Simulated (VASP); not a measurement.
These are PBE GGA with D3 dispersion (Becke-Johnson damping), VASP's PBE PAW potentials (set 64) (plane waves; VASP) values and carry that method's errors.

VASP input:

POSCAR:
```
Ag slab of MoSe2/Ag
1.0
  5.6984470000   0.0000000000   0.0000000000
 -2.8492240000   4.9350000000   0.0000000000
  0.0000000000   0.0000000000  22.0840880000
Ag
16
Cart
  2.8492230000   4.9350000000   7.4926231310
  1.4246088174   0.8225016450   9.8719909912
  0.0000026826   1.6449983550  12.2120970088
  2.8492230000   4.9350000000  14.5914648690
  4.2738350000   2.4675000000   7.4926231310
 -0.0000031826   3.2900016450   9.8719909912
 -1.4246093174   4.1124983550  12.2120970088
  4.2738350000   2.4675000000  14.5914648690
 -0.0000005000   4.9350000000   7.4926231310
  4.2738323174   0.8225016450   9.8719909912
  2.8492261826   1.6449983550  12.2120970088
 -0.0000005000   4.9350000000  14.5914648690
  1.4246115000   2.4675000000   7.4926231310
  2.8492203174   3.2900016450   9.8719909912
  1.4246141826   4.1124983550  12.2120970088
  1.4246115000   2.4675000000  14.5914648690
```

### INCAR
```
SYSTEM = Ag slab of MoSe2/Ag
PREC = Normal
ENCUT = 350
EDIFF = 1E-6
NELM = 100
ALGO = Normal
LREAL = Auto
LASPH = .TRUE.
ISMEAR = 1
SIGMA = 0.1
GGA = PE
IVDW = 12
LMAXMIX = 4
LWAVE = .FALSE.
LCHARG = .FALSE.
NELMIN = 4
LDIPOL = .TRUE.
IDIPOL = 3
DIPOL = 0.5 0.5 0.5
SYMPREC = 1E-4
LVHAR = .TRUE.
LORBIT = 11
```

**KPOINTS**
```
Automatic mesh
0
Gamma
5 5 1
0 0 0
```

POTCAR, in this order: Ag (PBE.64 set). Program: vasp_std. Read from the step before: WAVECAR.

What VASP printed:

### OSZICAR
```
       N       E                     dE             d eps       ncg     rms          rms(c)
DAV:   1    -0.403580329829E+02   -0.40358E+02   -0.59121E-06  1053   0.118E-02    0.305E-03
DAV:   2    -0.403580313233E+02    0.16597E-05   -0.23595E-06   730   0.177E-02    0.329E-03
DAV:   3    -0.403580312608E+02    0.62413E-07   -0.67055E-07   582   0.559E-03    0.607E-04
DAV:   4    -0.403580312640E+02   -0.31359E-08   -0.98766E-08   575   0.119E-03
   1 F= -.47737508E+02 E0= -.47739653E+02  d E =0.643295E-02
```

File OUTCAR:
```
------------------------ aborting loop because EDIFF is reached ----------------------------------------
 Edisp (eV)   -7.37948
  FORCE on cell =-STRESS in cart. coord.  units (eV):
  Direction    XX          YY          ZZ          XY          YZ          ZX
  --------------------------------------------------------------------------------------
  Total       0.70724     0.70724    -1.79743    -0.00000    -0.00000    -0.00000
  in kB       1.82455     1.82455    -4.63702    -0.00000    -0.00000    -0.00000
  external pressure =       -0.33 kB  Pullay stress =        0.00 kB
  volume of cell :      621.05
      direct lattice vectors                 reciprocal lattice vectors
     5.698447000  0.000000000  0.000000000     0.175486409  0.101317140  0.000000000
    -2.849224000  4.935000000  0.000000000     0.000000000  0.202634245  0.000000000
     0.000000000  0.000000000 22.084088000     0.000000000  0.000000000  0.045281471
 POSITION                                       TOTAL-FORCE (eV/Angst)
 -----------------------------------------------------------------------------------
      0.00000      0.00000      7.49262        -0.000000     -0.000000     -0.008152
      1.42461      0.82250      9.87199        -0.000000      0.000000     -0.017946
      0.00000      1.64500     12.21210         0.000000      0.000000      0.017946
      0.00000      0.00000     14.59146        -0.000000     -0.000000      0.008152
     -1.42461      2.46750      7.49262        -0.000000     -0.000000     -0.008152
     -0.00000      3.29000      9.87199        -0.000000      0.000000     -0.017946
     -1.42461      4.11250     12.21210         0.000000     -0.000000      0.017946
     -1.42461      2.46750     14.59146        -0.000000     -0.000000      0.008152
      2.84922      0.00000      7.49262        -0.000000     -0.000000     -0.008152
      4.27383      0.82250      9.87199        -0.000000      0.000000     -0.017946
      2.84923      1.64500     12.21210         0.000000      0.000000      0.017946
      2.84922      0.00000     14.59146        -0.000000     -0.000000      0.008152
      1.42461      2.46750      7.49262        -0.000000     -0.000000     -0.008152
      2.84922      3.29000      9.87199        -0.000000     -0.000000     -0.017946
      1.42461      4.11250     12.21210         0.000000     -0.000000      0.017946
      1.42461      2.46750     14.59146        -0.000000     -0.000000      0.008152
 -----------------------------------------------------------------------------------
    total drift:                                0.000000     -0.000000      0.000000
  FREE ENERGIE OF THE ION-ELECTRON SYSTEM (eV)
  ---------------------------------------------------
  free  energy   TOTEN  =       -47.7375082141 eV

  energy  without entropy=      -47.7439411597  energy(sigma->0) =      -47.73965253

 total charge

# of ion       s       p       d       tot
------------------------------------------
    1        0.433   0.234   9.175   9.842
    2        0.430   0.311   9.165   9.907
    3        0.430   0.311   9.165   9.907
    4        0.433   0.234   9.175   9.842
    5        0.433   0.234   9.175   9.842
    6        0.430   0.311   9.165   9.907
    7        0.430   0.311   9.165   9.907
    8        0.433   0.234   9.175   9.842
    9        0.433   0.234   9.175   9.842
   10        0.430   0.311   9.165   9.907
   11        0.430   0.311   9.165   9.907
   12        0.433   0.234   9.175   9.842
   13        0.433   0.234   9.175   9.842
   14        0.430   0.311   9.165   9.907
   15        0.430   0.311   9.165   9.907
   16        0.433   0.234   9.175   9.842
--------------------------------------------------
tot          6.900   4.364 146.721 157.985
```
(Selected blocks of OUTCAR.)

The cell is a thin slab with vacuum, built from Ag (fcc) and strained in the plane to fit MoSe2, so its energy and stress aren't those of an unstrained Ag slab.
